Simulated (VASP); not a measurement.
These are PW91 GGA, VASP's PBE PAW potentials (set 64) (plane waves; VASP 6.6.1) values and carry that method's errors.

VASP input:

### INCAR
```
SYSTEM = ZrS2
PREC = Accurate; ENCUT = 520; LREAL = .FALSE.
LASPH = .TRUE.; ICHARG = 11
EDIFF = 1E-7; NELM = 100; ALGO = Normal
LMAXMIX = 4
ISMEAR = 0; SIGMA = 0.05
GGA = 91
LWAVE = .FALSE.; LCHARG = .FALSE.; LORBIT = 11
```

**POSCAR**
```
ZrS2
1
    1.8443585476    -3.1945227343     0.0000000000
    1.8443585476     3.1945227343    -0.0000000000
    0.0000000000     0.0000000000     6.5314297426
Zr S
1 2
Direct
  0.0000000000   0.0000000000   0.0000000000
  0.3333330000   0.6666670000   0.2215581000
  0.6666670000   0.3333330000   0.7784419000
```

File KPOINTS:
```
k-points along high-symmetry lines
10
Line-mode
Reciprocal
  0.000000   0.000000   0.000000 ! GAMMA
  0.500000  -0.000000   0.000000 ! M

  0.500000  -0.000000   0.000000 ! M
  0.333333   0.333333   0.000000 ! K

  0.333333   0.333333   0.000000 ! K
  0.000000   0.000000   0.000000 ! GAMMA

  0.000000   0.000000   0.000000 ! GAMMA
  0.000000   0.000000   0.500000 ! A

  0.000000   0.000000   0.500000 ! A
  0.500000  -0.000000   0.500000 ! L

  0.500000  -0.000000   0.500000 ! L
  0.333333   0.333333   0.500000 ! H

  0.333333   0.333333   0.500000 ! H
  0.000000   0.000000   0.500000 ! A

  0.500000  -0.000000   0.500000 ! L
  0.500000  -0.000000   0.000000 ! M

  0.333333   0.333333   0.500000 ! H
  0.333333   0.333333   0.000000 ! K
```

POTCAR, in this order: Zr_sv S (PBE.64 set). Program: vasp_std. Read from the step before: CHGCAR.

The run wrote:

File OSZICAR:
```
       N       E                     dE             d eps       ncg     rms          rms(c)
DAV:   1     0.180464675175E+03    0.18046E+03   -0.12129E+04  2880   0.137E+03
DAV:   2    -0.103355768922E+02   -0.19080E+03   -0.18863E+03  3872   0.316E+02
DAV:   3    -0.207362329039E+02   -0.10401E+02   -0.10314E+02  5200   0.675E+01
DAV:   4    -0.209789815134E+02   -0.24275E+00   -0.24268E+00  3888   0.932E+00
DAV:   5    -0.209870053025E+02   -0.80238E-02   -0.80236E-02  4688   0.129E+00
DAV:   6    -0.209871035064E+02   -0.98204E-04   -0.98203E-04  3872   0.179E-01
DAV:   7    -0.209871071832E+02   -0.36768E-05   -0.36768E-05  4696   0.241E-02
DAV:   8    -0.209871072514E+02   -0.68274E-07   -0.68264E-07  3896   0.379E-03
   1 F= -.20987107E+02 E0= -.20987107E+02  d E =-.736478E-12
```

OUTCAR:
```
 val. band max:        3.1999292850   @ k =   0.0000   0.0000   0.0000

 cond. band min:       4.3165949661   @ k =   0.5000   0.0000   0.5000



 k-point     1 :       0.0000    0.0000    0.0000
  band No.  band energies     occupation
      1     -45.5800      2.00000
      2     -23.7252      2.00000
      3     -23.5793      2.00000
      4     -23.5793      2.00000
      5      -9.1599      2.00000
      6      -7.9308      2.00000
      7      -0.6938      2.00000
      8       0.5852      2.00000
      9       0.5852      2.00000
     10       2.9119      2.00000
     11       3.1999      2.00000
     12       3.1999      2.00000
     13       4.8727      0.00000
     14       4.8727      0.00000
     15       5.6827      0.00000
     16       8.3485      0.00000

 k-point     2 :       0.0556    0.0000    0.0000
  band No.  band energies     occupation
      1     -45.5795      2.00000
      2     -23.7236      2.00000
      3     -23.5869      2.00000
      4     -23.5809      2.00000
      5      -9.1289      2.00000
      6      -7.9369      2.00000
      7      -0.6532      2.00000
      8       0.5362      2.00000
      9       0.6047      2.00000
     10       2.9507      2.00000
     11       2.9840      2.00000
     12       3.1030      2.00000
     13       4.9219      0.00000
     14       4.9881      0.00000
     15       5.7175      0.00000
     16       8.1899      0.00000

 k-point     3 :       0.1111    0.0000    0.0000
  band No.  band energies     occupation
      1     -45.5780      2.00000
      2     -23.7190      2.00000
      3     -23.6087      2.00000
      4     -23.5856      2.00000
      5      -9.0388      2.00000
      6      -7.9545      2.00000
      7      -0.5348      2.00000
      8       0.4186      2.00000
      9       0.6590      2.00000
     10       2.4518      2.00000
     11       2.8815      2.00000
     12       3.0508      2.00000
     13       4.9601      0.00000
     14       5.2608      0.00000
...
```

The density is held fixed in this step, so its total energy and stress have no physical meaning. Without a dispersion term in the relaxation, distances and binding between the weakly bound layers, chains or molecules are unreliable, and so is what depends on them.

The compound is ZrS2 in the 1T layered structure. It was relaxed first, which changed the volume by +14 %.
